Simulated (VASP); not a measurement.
Data:

```
CELL_PARAMETERS angstrom
      1.80540    -3.12704     0.00000
      1.80540     3.12704     0.00000
      0.00000     0.00000     6.13020
ATOMIC_POSITIONS crystal
  Ti 0.00000 0.00000 0.00000
  Se 0.33333 0.66667 0.25500
  Se 0.66667 0.33333 0.74500
```

Level of theory: PBE GGA, VASP's PBE PAW potentials (set 64) (plane waves; VASP). Settings: 400 eV cut-off, 7×7×4 Γ-centred mesh, first-order Methfessel-Paxton smearing of 0.10 eV, potentials Ti_sv Se.

Question: Give the stress tensor in GPa (positive for a compressed cell).

Answer: 
```
-3.80   0.00   0.00
 0.00  -3.80   0.00
 0.00   0.00  -2.22
```
The pressure is its mean diagonal, -3.27 GPa.

The compound is TiSe2 in the 1T layered structure. The cell was not relaxed at this level.
